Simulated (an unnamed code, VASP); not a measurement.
# Two plane-wave programs on Be2ZnTe5

INCAR

```
SYSTEM = Be2ZnTe5
ALGO = Normal ; EDIFF = 1E-6
EDIFFG = -0.08 ; ENCUT = 600
GGA = PE ; IBRION = 2
ISIF = 3 ; ISMEAR = 0
LASPH = .True. ; LCHARG = .False.
LREAL = .False. ; LWAVE = .False.
NELM = 80 ; NSW = 36
PREC = Accurate ; SIGMA = 0.2
```

KPOINTS

```
k-points
0
Gamma
  3 3 3
  0 0 0
```

Contents of POSCAR:

```
Be2ZnTe5
1.0
    5.7700000000      0.0000000000      0.0000000000
    0.0000000000      5.7700000000      0.0000000000
    0.0000000000      0.0000000000      5.7700000000
Be Zn Te
2 1 5
Direct
    0.5000000000      0.0000000000      0.5000000000
    0.0000000000      0.5000000000      0.5000000000
    0.0000000000      0.0000000000      0.0000000000
    0.2300000000      0.2300000000      0.2700000000
    0.2300000000      0.7700000000      0.7300000000
    0.7700000000      0.2300000000      0.7300000000
    0.7700000000      0.7700000000      0.2700000000
    0.5000000000      0.5000000000      0.0000000000
```

Input for the unnamed code:

```yaml
crystal:
  lattice:
    - [5.77, 0.0, 0.0]
    - [0.0, 5.77, 0.0]
    - [0.0, 0.0, 5.77]
  atoms:
    - { symbol: Be, position: [0.5, 0.0, 0.5] }
    - { symbol: Be, position: [0.0, 0.5, 0.5] }
    - { symbol: Zn, position: [0.0, 0.0, 0.0] }
    - { symbol: Te, position: [0.23, 0.23, 0.27] }
    - { symbol: Te, position: [0.23, 0.77, 0.73] }
    - { symbol: Te, position: [0.77, 0.23, 0.73] }
    - { symbol: Te, position: [0.77, 0.77, 0.27] }
    - { symbol: Te, position: [0.5, 0.5, 0.0] }
basis:
  ecutwfc: 420
kpoints:
  mp_grid: { grid: [3, 3, 3] }
hamiltonian:
  xc: pbe
scf:
  occupations: { method: gaussian, width: 0.2 }
  lower_state_search: "off"
output:
  forces: true
  stress: true
  eigenvalues: true
relax:
  adjacent_minimum: "off"
  f_tol: 0.08
  max_steps: 16
  cell: { stress_tol: 0.8 }
```

Alike in both runs: task relaxation of cell and atoms; functional PBE; k mesh 3 × 3 × 3; occupations gaussian, width 0.2 eV; no spin polarisation.

|  | VASP | unnamed code |
| --- | --- | --- |
| version | VASP 6.6.1 | unnamed code |
| potentials or method | VASP PAW PBE potentials, release 64 (Be, Zn, Te) | scalar-relativistic, plane waves, PAW |
| plane-wave cutoff (eV) | 600 | 420 |
| valence electrons in the cell | 46 | 96 |

|  | VASP | unnamed code | unnamed code less VASP |
| --- | --- | --- | --- |
| gap on the k mesh at the Fermi level, each at its own relaxed structure (eV) | none | none | - |
| relaxed volume (Å³/atom) | 29.44 | 29.55 | +0.113 |
| relaxed cell length with the largest relative difference (Å) | 6.808 | 6.696 | -0.1121 |
| energy change over the relaxation (meV/atom) | -385 | -380 | +4.4 |

A gap of «none» marks a metal or a gap that the smearing closes. The two sets of potentials don't hold the same shells in valence.

Caveats: the k mesh is coarse (spacing up to 0.36 Å⁻¹), so the values aren't converged; the volume moved by over 15 % (VASP). Spin-orbit coupling is left out, which matters for the levels of Te.

Time and hardware:

|  | unnamed code | VASP |
| --- | --- | --- |
| wall time | 61 s | not given |
| run on | 1 thread | 1 core |
| processor | AMD EPYC 7R43 (Zen 3) | Intel Xeon Platinum 8559C (Emerald Rapids) |
| launch command | `dft run input.yaml --threads 1 --pin off --max-ram 2560MiB --backend cpu --events-out ev --progress --plain --runs-dir out` | `mpirun -np 1 vasp_std > vasp.out` |

Each run was timed once on a shared host, so it is rough. The unnamed code's time covers its whole relaxation, of 6 steps. The unnamed code was a development build.
